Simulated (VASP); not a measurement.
# CeSb in VASP: single point with PBE

Aim: the single point of CeSb with PBE.

Program: VASP 6.6.1. These are calculated values, not measurements. Logs are shortened: lines on timing, memory, paths and dates and some standing lists are left out, and cuts for length are marked.

## 1. The cell of the first run

The typed cell holds 2 atoms: a = 4.534 Å, b = 4.532 Å, c = 4.532 Å, α = 60.02°, β = 59.99°, γ = 59.98°.

## 2. Single point, PBE, collinear spin, ferromagnetic start

Contents of INCAR:

```
SYSTEM = CeSb
ALGO = Normal ; EDIFF = 1E-6
ENCUT = 500 ; GGA = PE
GGA_COMPAT = .FALSE. ; ISIF = 2
ISMEAR = -1 ; ISPIN = 2
LASPH = .TRUE. ; LCHARG = .FALSE.
LMAXMIX = 6 ; LORBIT = 11
LREAL = .FALSE. ; LWAVE = .FALSE.
MAGMOM = 0.97 -0.03 ; NBANDS = 20
NELM = 200 ; PREC = Accurate
SIGMA = 0.0129
```

Contents of KPOINTS:

```
Automatic mesh
0
Gamma
  5 5 5
  0 0.5 0.5
```

Contents of POSCAR:

```
CeSb
1.0
    0.0000879038      3.2060546331      3.2061491001
    3.2033586263      0.0002540070      3.2060062433
    3.2034796537      3.2060205124      0.0001415024
Ce Sb
1 1
Direct
    0.0243462816      0.9641257625     -0.0042070731
    0.5243477184      0.4641272375      0.4957600731
```

Potentials or basis: VASP PAW PBE potentials, release 64 (Ce, Sb).

On the command line:

```console
$ cat potpaw_PBE.64/Ce/POTCAR potpaw_PBE.64/Sb/POTCAR > POTCAR
$ mpirun -np 1 vasp_std > vasp.out
```

OUTCAR:

```text
SYSTEM = CeSb
   EDIFF = 1E-6
   ENCUT = 500
   GGA = PE
   ISIF = 2
   ISMEAR = -1
   ISPIN = 2
   LASPH = .TRUE.
   LORBIT = 11
   LREAL = .FALSE.
   NELM = 200
   PREC = Accurate

 ion  position               nearest neighbor table
   1  0.024  0.964  0.996-   2 3.20   2 3.20   2 3.21   2 3.21   2 3.21   2 3.21
   2  0.524  0.464  0.496-   1 3.20   1 3.20   1 3.21   1 3.21   1 3.21   1 3.21

  LATTYP: Found a base centered monoclinic cell.
 ALAT       =    15.0358783774
 B/A-ratio  =     0.3015259781
 C/A-ratio  =     0.7384565385
 COS(beta)  =    -0.9847457713

  Lattice vectors:

 A1 = (  -3.2035675575,  -6.4120751455,  -3.2062906025)
 A2 = (  -3.2034465301,  -3.2063086401,  -6.4121553434)
 A3 = (   6.4069261838,   6.4123291525,   6.4122968458)

Analysis of symmetry for initial positions (statically):
=====================================================================
 Subroutine PRICEL returns:
 Original cell was already a primitive cell.

 Routine SETGRP: Setting up the symmetry group for a
 base centered monoclinic supercell.

 Subroutine GETGRP returns: Found  1 space group operations
 (whereof  1 operations were pure point group operations)
 out of a pool of  4 trial point group operations.

The static configuration has the point symmetry C_1 .

Analysis of symmetry for dynamics (positions and initial velocities):
=====================================================================
 Subroutine PRICEL returns:
 Original cell was already a primitive cell.

 Routine SETGRP: Setting up the symmetry group for a
 base centered monoclinic supercell.

 Subroutine GETGRP returns: Found  1 space group operations
 (whereof  1 operations were pure point group operations)
 out of a pool of  4 trial point group operations.

The dynamic configuration has the point symmetry C_1 .

Analysis of structural, dynamic, and magnetic symmetry:
=====================================================================
 Subroutine PRICEL returns:
 Original cell was already a primitive cell.

 Routine SETGRP: Setting up the symmetry group for a
 base centered monoclinic supercell.

 Subroutine GETGRP returns: Found  1 space group operations
 (whereof  1 operations were pure point group operations)
 out of a pool of  4 trial point group operations.

The overall configuration has the point symmetry C_1 .

 Subroutine INISYM returns: Found  1 space group operations
 (whereof  1 operations are pure point group operations),
 and found     1 'primitive' translations

----------------------------------------------------------------------------------------

                                     Primitive cell

  volume of cell :      65.8497

  direct lattice vectors                    reciprocal lattice vectors
     0.000087904  3.206054633  3.206149100    -0.156090689  0.155960100  0.155949428
     3.203358626  0.000254007  3.206006243     0.156090756 -0.155973933  0.155965058
     3.203479654  3.206020512  0.000141502     0.156079984  0.155963761 -0.155963445

  length of vectors
     4.534112743  4.532105756  4.532201390     0.270200075  0.270217119  0.270204094

  position of ions in fractional coordinates (direct lattice)
     0.024346282  0.964125762  0.995792927
     0.524347718  0.464127238  0.495760073

  ion indices of the primitive-cell ions
   primitive index   ion index
                 1           1
                 2           2

----------------------------------------------------------------------------------------

 KPOINTS: Automatic mesh

Automatic generation of k-mesh.
 Grid dimensions read from file:
 generate k-points for:    5    5    5

 Generating k-lattice:

  Cartesian coordinates                     Fractional coordinates (reciprocal lattice)
    -0.031218138  0.031192020  0.031189886     0.200000000  0.000000000 -0.000000000
     0.031218151 -0.031194787  0.031193012    -0.000000000  0.200000000  0.000000000
     0.031215997  0.031192752 -0.031192689     0.000000000  0.000000000  0.200000000

  Length of vectors
     0.054040015  0.054043424  0.054040819

  Shift w.r.t. Gamma in fractional coordinates (k-lattice)
     0.000000000  0.500000000  0.500000000

 Subroutine IBZKPT returns following result:
 ===========================================

 Found     63 irreducible k-points:

 Following reciprocal coordinates:
            Coordinates               Weight
  0.000000  0.100000  0.100000      2.000000
  0.200000  0.100000  0.100000      2.000000
  0.400000  0.100000  0.100000      2.000000
 -0.400000  0.100000  0.100000      2.000000
 -0.200000  0.100000  0.100000      2.000000
 -0.000000  0.300000  0.100000      2.000000
[... 16 lines left out ...]
  0.400000 -0.100000  0.100000      2.000000
 -0.400000 -0.100000  0.100000      2.000000
 [... further k-points ...]
   k-points           NKPTS =     63   k-points in BZ     NKDIM =     63   number of bands    NBANDS=     20
   number of dos      NEDOS =    301   number of ions     NIONS =      2
   total plane-waves  NPLWV =  46656
   dimension x,y,z NGX =    36 NGY =   36 NGZ =   36
   dimension x,y,z NGXF=    72 NGYF=   72 NGZF=   72
   ions per type =               1   1
   NGX,Y,Z   is equivalent  to a cutoff of  13.20, 13.21, 13.21 a.u.
   NGXF,Y,Z  is equivalent  to a cutoff of  26.40, 26.41, 26.41 a.u.
 SYSTEM =  CeSb
   PREC   = accura    normal or accurate (medium, high low for compatibility)
   ISTART =      0    job   : 0-new  1-cont  2-samecut
   ICHARG =      2    charge: 1-file 2-atom 10-const
   ISPIN  =      2    spin polarized calculation?
   LNONCOLLINEAR =      F non collinear calculations
   LSORBIT =      F    spin-orbit coupling
   LASPH  =      T    aspherical Exc in radial PAW
   ENCUT  =  500.0 eV  36.75 Ry    6.06 a.u.   8.27  8.26  8.26*2*pi/ulx,y,z
   NELM   =    200;   NELMIN=  2; NELMDL= -5     # of ELM steps
   EDIFF  = 0.1E-05   stopping-criterion for ELM
   LREAL  =      F    real-space projection
   EDIFFG = 0.1E-04   stopping-criterion for IOM
   NSW    =      0    number of steps for IOM
   IBRION =     -1    ionic relax: 0-MD 1-quasi-New 2-CG
   NFREE  =      0    steps in history (QN), initial steepest desc. (CG)
   ISIF   =      2    stress and relaxation
   ISYM   =      2    0-nonsym 1-usesym 2-fastsym
   POTIM  = 0.5000    time-step for ionic-motion
   TEBEG  =    0.0;   TEEND  =   0.0 temperature during run
   PSTRESS=    0.0 pullay stress
   NELECT =      17.0000    total number of electrons
   NUPDOWN=      -1.0000    fix difference up-down
   EMIN   =  10.00;   EMAX   =-10.00  energy-range for DOS
   EFERMI =   0.00;   METHOD = LEGACY
   ISMEAR =    -1;   SIGMA  =   0.01  broadening in eV -4-tet -1-fermi 0-gaus
   EFERMI_NEDOS =   21; number of points for ismear=-14 and -15
   IALGO  =     38    algorithm
   IMIX   =      4    mixing-type and parameters
     AMIX     =   0.40;   BMIX     =  1.00
     AMIX_MAG =   1.60;   BMIX_MAG =  1.00
  volume/ion in A,a.u.               =      32.92       222.19
  Fermi-wavevector in a.u.,A,eV,Ry     =   1.042413  1.969875 14.784436  1.086625
  Thomas-Fermi vector in A             =   2.177077
   LORBIT       =     11    0 simple, 1 ext, 2 COOP (PROOUT), +10 PAW based schemes
   GGA     = PE    functional components
   LHFCALC =     F    Hartree Fock is set to
   AEXX    =    0.0000 exact exchange contribution
   IVDW    =     0    specifies the selected vdW correction
   LEPSILON=     F    determine dielectric tensor
   LRPA    =     F    only Hartree local field effects (RPA)
 spin polarized calculation
  energy-cutoff  :      500.00
  volume of cell :       65.85
 maximum number of plane-waves:      1695
 NGX is ok and might be reduce to    36
   NGX = 17   NGY = 17   NGZ = 17

 number of electron      17.0000000 magnetization       0.9486169

 Free energy of the ion-electron system (eV)
  ---------------------------------------------------
  ext. energy  EPLUGINS =         0.00000000
  ---------------------------------------------------
  free energy    TOTEN  =       -12.19082552 eV

  energy without entropy =      -12.18860527  energy(sigma->0) =      -12.18971539

 E-fermi :   6.5850     XC(G=0):  -9.6559

 val. band max:        6.5778542704   @ k =   0.4000  -0.3000   0.3000
 cond. band min:       6.5859179902   @ k =  -0.4000   0.5000   0.1000
 fundamental gap:      0.0080637198
 Fermi energy:         6.5849813178

 spin component 1

 k-point     1 :       0.0000    0.1000    0.1000
  band No.  band energies     occupation
      1     -28.3327      1.00000
      2     -11.0746      1.00000
      3     -11.0477      1.00000
      4     -11.0471      1.00000
      5      -2.7428      1.00000
      6       5.2928      1.00000
[... 12 lines left out ...]
     19       8.6474      0.00000
     20       9.2275      0.00000
[... 507 lines left out ...]
 k-point    24 :      -0.4000   -0.1000    0.1000
  band No.  band energies     occupation
      1     -28.3185      1.00000
      2     -11.2830      1.00000
      3     -11.1009      1.00000
      4     -11.0684      1.00000
      5      -1.7630      1.00000
      6       3.3279      1.00000
[... 12 lines left out ...]
     19      11.1547      0.00000
     20      11.4916      0.00000

 [... further k-points ...]

 spin component 2

 k-point     1 :       0.0000    0.1000    0.1000
  band No.  band energies     occupation
      1     -27.9191      1.00000
      2     -10.7426      1.00000
      3     -10.7230      1.00000
      4     -10.7218      1.00000
      5      -2.7315      1.00000
      6       5.4007      1.00000
[... 12 lines left out ...]
     19       8.8738      0.00000
     20       9.3416      0.00000
[... 507 lines left out ...]
 k-point    24 :      -0.4000   -0.1000    0.1000
  band No.  band energies     occupation
      1     -27.9042      1.00000
      2     -10.9685      1.00000
      3     -10.7772      1.00000
      4     -10.7381      1.00000
      5      -1.7579      1.00000
      6       3.4054      1.00000
[... 12 lines left out ...]
     19      11.2843      0.00000
     20      11.6435      0.00000

 [... further k-points ...]

------------------------ aborting loop because EDIFF is reached ----------------------------------------

  FORCE on cell =-STRESS in cart. coord.  units (eV):
  Direction    XX          YY          ZZ          XY          YZ          ZX
  --------------------------------------------------------------------------------------
  -------------------------------------------------------------------------------------
  Total       -0.0506260     -0.0578751     -0.0594366     -0.0030084     -0.0026551     -0.0029223
  in kB       -1.2317719     -1.4081488     -1.4461416     -0.0731961     -0.0646009     -0.0711010
  external PRESSURE =      -1.3620208 kB  Pullay stress =       0.0000000 kB

 VOLUME and BASIS-vectors are now :
 -----------------------------------------------------------------------------
  energy-cutoff  :      500.00
  volume of cell :       65.85
      direct lattice vectors                 reciprocal lattice vectors
     0.000087904  3.206054633  3.206149100    -0.156090689  0.155960100  0.155949428
     3.203358626  0.000254007  3.206006243     0.156090756 -0.155973933  0.155965058
     3.203479654  3.206020512  0.000141502     0.156079984  0.155963761 -0.155963445

 POSITION                                       TOTAL-FORCE (eV/Angst)
 -----------------------------------------------------------------------------------
      6.27845      3.27083      3.16919        -0.000469     -0.000454      0.000027
      3.07497      3.27062      3.16920         0.000469      0.000454     -0.000027
 -----------------------------------------------------------------------------------
    total drift:                               -0.000012      0.000075     -0.000018

  FREE ENERGIE OF THE ION-ELECTRON SYSTEM (eV)
  ---------------------------------------------------
  free  energy   TOTEN  =       -12.1908255176 eV

  energy  without entropy=      -12.1886052658  energy(sigma->0) =      -12.18971539

 total charge

# of ion       s       p       d       f       tot
--------------------------------------------------
    1        2.036   5.709   0.743   1.072   9.561
    2        1.126   1.412   0.013   0.000   2.551
--------------------------------------------------
tot          3.162   7.122   0.756   1.072  12.112

 magnetization (x)

# of ion       s       p       d       f       tot
--------------------------------------------------
    1       -0.003  -0.006   0.034   0.850   0.875
    2       -0.002  -0.020   0.002   0.000  -0.021
--------------------------------------------------
tot         -0.006  -0.027   0.036   0.850   0.854
```

Run time: 3.5 min. Hardware: 1 thread of Intel Xeon (Emerald Rapids), shared host; peak memory 0.34 GiB.

What came out:

* Free energy: -12.1908 eV
* Pressure: -0.1 GPa
* Net moment: 0.95 μB per cell
* Site moments: Ce +0.88; Sb -0.02 μB
* Valence electrons inside the program's atomic spheres: Ce 9.56; Sb 2.55

Caveat: the magnetic or orbital state may not be the lowest; spin-orbit coupling is left out, which moves the levels of the heavy elements; semilocal functionals describe open f shells poorly, which spoils levels, moments and volumes.
